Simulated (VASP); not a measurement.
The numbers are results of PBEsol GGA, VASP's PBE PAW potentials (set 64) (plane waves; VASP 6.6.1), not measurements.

The input files of a VASP run:

### INCAR
```
! general
SYSTEM  = TaC
PREC    = Accurate
ENCUT   = 620
LREAL   = .FALSE.
LASPH   = .TRUE.

! electronic loop
EDIFF   = 1E-6
NELM    = 100
ALGO    = Normal
LMAXMIX = 6

! smearing
ISMEAR  = 1
SIGMA   = 0.1

! functional
GGA     = PS

! ions
IBRION  = 2
NSW     = 40
ISIF    = 3
EDIFFG  = -0.02
PSTRESS = 200

! output
LWAVE   = .FALSE.
LCHARG  = .FALSE.
```

KPOINTS:
```
kpoints
0
gamma
14 14 14
```

POSCAR:
```
TaC
1
    0.0000000000     2.1833486381     2.1833486381
    2.1833486381     0.0000000000     2.1833486381
    2.1833486381     2.1833486381    -0.0000000000
Ta C
1 1
Direct
  0.0000000000   1.0000000000   1.0000000000
  0.5000000000   0.5000000000   0.5000000000
```

POTCAR, in this order: Ta_pv C (PBE.64 set). Program: vasp_std.

The resulting files:

OUTCAR:
```
 ion  position               nearest neighbor table
   1  0.000  0.000  0.000-   2 2.18   2 2.18   2 2.18   2 2.18   2 2.18   2 2.18
   2  0.500  0.500  0.500-   1 2.18   1 2.18   1 2.18   1 2.18   1 2.18   1 2.18
  LATTYP: Found a face centered cubic cell.
 ALAT       =     4.3666972762
 Subroutine PRICEL returns:
 Original cell was already a primitive cell.
 Subroutine GETGRP returns: Found 48 space group operations
The static configuration has the point symmetry O_h .
The dynamic configuration has the point symmetry O_h .
 Subroutine INISYM returns: Found 48 space group operations
 Subroutine IBZKPT returns following result:
 Found    104 irreducible k-points:

 Following reciprocal coordinates:
            Coordinates               Weight
  0.000000  0.000000  0.000000      1.000000
  0.071429  0.000000  0.000000      8.000000
  0.142857  0.000000  0.000000      8.000000
  0.214286  0.000000  0.000000      8.000000
  0.285714  0.000000  0.000000      8.000000
  0.357143  0.000000  0.000000      8.000000
  0.428571  0.000000  0.000000      8.000000
  0.500000  0.000000  0.000000      4.000000
  0.071429  0.071429  0.000000      6.000000
  0.142857  0.071429  0.000000     24.000000
  0.214286  0.071429  0.000000     24.000000
  0.285714  0.071429  0.000000     24.000000
  0.357143  0.071429  0.000000     24.000000
  0.428571  0.071429  0.000000     24.000000
  0.500000  0.071429  0.000000     24.000000
 -0.428571  0.071429  0.000000     24.000000
 -0.357143  0.071429  0.000000     24.000000
 -0.285714  0.071429  0.000000     24.000000
 -0.214286  0.071429  0.000000     24.000000
 -0.142857  0.071429  0.000000     24.000000
 -0.071429  0.071429  0.000000     12.000000
  0.142857  0.142857  0.000000      6.000000
  0.214286  0.142857  0.000000     24.000000
  0.285714  0.142857  0.000000     24.000000
  0.357143  0.142857  0.000000     24.000000
  0.428571  0.142857  0.000000     24.000000
  0.500000  0.142857  0.000000     24.000000
 -0.428571  0.142857  0.000000     24.000000
 -0.357143  0.142857  0.000000     24.000000
 -0.285714  0.142857  0.000000     24.000000
 -0.214286  0.142857  0.000000     24.000000
 -0.142857  0.142857  0.000000     12.000000
  0.214286  0.214286  0.000000      6.000000
  0.285714  0.214286  0.000000     24.000000
  0.357143  0.214286  0.000000     24.000000
  0.428571  0.214286  0.000000     24.000000
  0.500000  0.214286  0.000000     24.000000
 -0.428571  0.214286  0.000000     24.000000
 -0.357143  0.214286  0.000000     24.000000
 -0.285714  0.214286  0.000000     24.000000
   k-points           NKPTS =    104   k-points in BZ     NKDIM =    104   number of bands    NBANDS=     11
   number of dos      NEDOS =    301   number of ions     NIONS =      2
   total plane-waves  NPLWV =  21952
   dimension x,y,z NGX =    28 NGY =   28 NGZ =   28
   dimension x,y,z NGXF=    56 NGYF=   56 NGZF=   56
   ions per type =               1   1
   PREC   = accura    normal or accurate (medium, high low for compatibility)
   ISTART =      0    job   : 0-new  1-cont  2-samecut
   ICHARG =      2    charge: 1-file 2-atom 10-const
   ISPIN  =      1    spin polarized calculation?
   LNONCOLLINEAR =      F non collinear calculations
   LSORBIT =      F    spin-orbit coupling
   INIWAV =      1    electr: 0-lowe 1-rand  2-diag
   ENCUT  =  620.0 eV  45.57 Ry    6.75 a.u.   6.27  6.27  6.27*2*pi/ulx,y,z
   NELM   =    100;   NELMIN=  2; NELMDL= -5     # of ELM steps
   EDIFF  = 0.1E-05   stopping-criterion for ELM
   LREAL  =      F    real-space projection
   NLSPLINE    = F    spline interpolate recip. space projectors
   LMAXMIX     =    6 max onsite mixed and CHGCAR
...
```

**OSZICAR**
```
       N       E                     dE             d eps       ncg     rms          rms(c)
DAV:   1     0.879099059454E+02    0.87910E+02   -0.92443E+03  2288   0.155E+03
DAV:   2    -0.231180973294E+02   -0.11103E+03   -0.10710E+03  2600   0.349E+02
DAV:   3    -0.266520902948E+02   -0.35340E+01   -0.34715E+01  2942   0.548E+01
DAV:   4    -0.266952306883E+02   -0.43140E-01   -0.42963E-01  2619   0.573E+00
DAV:   5    -0.266957926952E+02   -0.56201E-03   -0.56175E-03  2861   0.555E-01    0.284E+01
DAV:   6    -0.235388371385E+02    0.31570E+01   -0.13758E+01  2485   0.309E+01    0.115E+01
DAV:   7    -0.234813769393E+02    0.57460E-01   -0.26714E-01  2507   0.494E+00    0.659E+00
DAV:   8    -0.234529233968E+02    0.28454E-01   -0.52934E-02  2444   0.209E+00    0.321E-01
DAV:   9    -0.234520217382E+02    0.90166E-03   -0.70868E-03  2615   0.563E-01    0.154E-01
DAV:  10    -0.234518494877E+02    0.17225E-03   -0.10368E-03  2549   0.333E-01    0.243E-02
DAV:  11    -0.234518422683E+02    0.72195E-05   -0.32088E-05  2656   0.670E-02    0.156E-02
DAV:  12    -0.234518411985E+02    0.10698E-05   -0.40656E-06  2529   0.219E-02    0.560E-03
DAV:  13    -0.234518410941E+02    0.10443E-06   -0.14475E-07  1228   0.504E-03
   1 F= -.20853365E+02 E0= -.20853339E+02  d E =-.208534E+02
```

**OUTCAR**
```
------------------------ aborting loop because EDIFF is reached ----------------------------------------
  FORCE on cell =-STRESS in cart. coord.  units (eV):
  Direction    XX          YY          ZZ          XY          YZ          ZX
  --------------------------------------------------------------------------------------
  Total        2.5962169      2.5962169      2.5962169     -0.0000000      0.0000000      0.0000000
  in kB      199.8261326    199.8261326    199.8261326     -0.0000000      0.0000000      0.0000000
  external PRESSURE =      -0.1738674 kB  Pullay stress =     200.0000000 kB
  volume of cell :       20.82
      direct lattice vectors                 reciprocal lattice vectors
     0.000000000  2.183348638  2.183348638    -0.229006028  0.229006028  0.229006028
     2.183348638  0.000000000  2.183348638     0.229006028 -0.229006028  0.229006028
     2.183348638  2.183348638  0.000000000     0.229006028  0.229006028 -0.229006028
  FREE ENERGIE OF THE ION-ELECTRON SYSTEM (eV)
  ---------------------------------------------------
  free  energy   TOTEN  =       -23.4518410941 eV

  energy  without entropy=      -23.4517635519  energy(sigma->0) =      -23.45181525
  enthalpy is  TOTEN    =       -20.8533652871 eV   P V=        2.5984758070

 reached required accuracy - stopping structural energy minimisation
```
(Selected blocks of OUTCAR.)

**OUTCAR**
```
 val. band max:        8.9112459274   @ k =  -0.2143   0.1429   0.0000

 cond. band min:       8.9804152034   @ k =   0.1429   0.0714   0.0000


 Fermi energy:         8.9584436839

 k-point     1 :       0.0000    0.0000    0.0000
  band No.  band energies     occupation
      1     -25.9414      2.00000
      2     -25.9414      2.00000
      3     -25.9414      2.00000
      4      -6.3556      2.00000
      5       7.3886      2.00000
      6       7.3886      2.00000
      7       7.3886      2.00000
      8       8.3762      2.00000
      9       8.3762      2.00000
     10       8.3762      2.00000
     11       9.5723     -0.00000

 k-point     2 :       0.0714    0.0000    0.0000
  band No.  band energies     occupation
      1     -25.9897      2.00000
      2     -25.9461      2.00000
      3     -25.9461      2.00000
      4      -6.1963      2.00000
      5       6.6415      2.00000
      6       7.0435      2.00000
      7       7.0435      2.00000
      8       7.9361      2.00000
      9       7.9361      2.00000
     10       8.8203      2.06488
     11      10.6682     -0.00000

 k-point     3 :       0.1429    0.0000    0.0000
  band No.  band energies     occupation
      1     -26.1229      2.00000
      2     -25.9591      2.00000
      3     -25.9591      2.00000
      4      -5.7365      2.00000
      5       5.3936      2.00000
      6       5.9665      2.00000
      7       5.9665      2.00000
      8       8.2355      2.00000
      9       8.2355      2.00000
     10       9.3073     -0.00001
     11      12.3585      0.00000

 k-point     4 :       0.2143    0.0000    0.0000
  band No.  band energies     occupation
      1     -26.3097      2.00000
      2     -25.9777      2.00000
      3     -25.9777      2.00000
      4      -5.0262      2.00000
      5       4.0651      2.00000
      6       4.9456      2.00000
      7       4.9456      2.00000
      8       8.8941      1.87740
      9       8.8941      1.87740
...
```

Unless said otherwise, spin-orbit coupling is left out, though it shifts the bands of the heavy elements here.

The compound is TaC in the rock salt structure. It was relaxed first under an external pressure of 20 GPa. The electron count is odd and the run is not spin-polarised, which forces a metal.
